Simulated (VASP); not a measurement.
```
ZrO2
1.0
    0.00000     5.13493     0.01849
    5.20882     0.00000     0.00000
    0.00000    -0.86914    -5.23496
Zr O
4 8
Direct
  0.72290   0.95681   0.79048
  0.27710   0.45681   0.70952
  0.27710   0.04319   0.20952
  0.72290   0.54319   0.29048
  0.93164   0.66696   0.65577
  0.06836   0.16696   0.84423
  0.06836   0.33304   0.34423
  0.93164   0.83304   0.15577
  0.55098   0.24272   0.52084
  0.44902   0.74272   0.97916
  0.44902   0.75728   0.47916
  0.55098   0.25728   0.02084
```

The numbers are results of PBEsol GGA, VASP's PBE PAW potentials (set 64) (plane waves; VASP), not measurements. Numerical set-up: 520 eV cut-off, 5×5×5 Γ-centred mesh, tetrahedra with Blöchl corrections, potentials Zr_sv O, 57 bands (all the filled ones and only the lowest empty ones).

Question: Tabulate the total density of states (states/eV per cell) against energy (eV; zero at the valence-band maximum or, without a gap, the Fermi level).

Answer: 
```
E (eV)  DOS (states/eV)
------  ---------------
-9.95              0.00
-9.72              0.00
-9.49              0.00
-9.26              0.00
-9.15              0.00
-8.91              0.00
-8.68              0.00
-8.45              0.00
-8.22              0.00
-7.99              0.00
-7.76              0.00
-7.53              0.00
-7.42              0.00
-7.18              0.00
-6.95              0.00
-6.72              0.00
-6.49              0.00
-6.26              0.00
-6.03              0.00
-5.80              0.00
-5.69              0.00
-5.46              0.00
-5.22              0.00
-4.99              1.95
-4.76              5.29
-4.53              10.4
-4.30              12.1
-4.07              11.4
-3.96              11.2
-3.73              6.16
-3.49              9.16
-3.26              6.92
-3.03              8.38
-2.80              8.57
-2.57              10.5
-2.34              9.19
-2.23              11.7
-2.00              10.4
-1.77              10.1
-1.53              13.7
-1.30              12.0
-1.07              11.3
-0.84              13.5
-0.61              12.2
-0.50              10.0
-0.27              3.35
-0.04              0.74
0.20               0.00
0.43               0.00
0.66               0.00
0.89               0.00
1.12               0.00
1.23               0.00
1.46               0.00
1.69               0.00
1.92               0.00
2.16               0.00
2.39               0.00
2.62               0.00
2.85               0.00
2.96               0.00
3.19               0.00
3.42               0.00
3.65               0.50
3.89               2.98
4.12               6.37
4.35               7.86
4.58               8.71
4.69               8.77
4.92               4.74
5.15               9.73
5.38               8.52
5.61               8.92
5.85               7.95
6.08               6.65
6.31               0.41
6.42               0.07
6.65               0.00
6.88               0.00
7.11               0.00
```
The fall to zero at the top of the table is no real band edge: the run held too few empty bands for all the Zr 4d states, so the density in the upper part of the conduction band is incomplete.

Within 2 eV below the valence-band maximum the largest weight inside VASP's projection spheres is O p.

The compound is ZrO2 in the monoclinic structure. It was relaxed first.
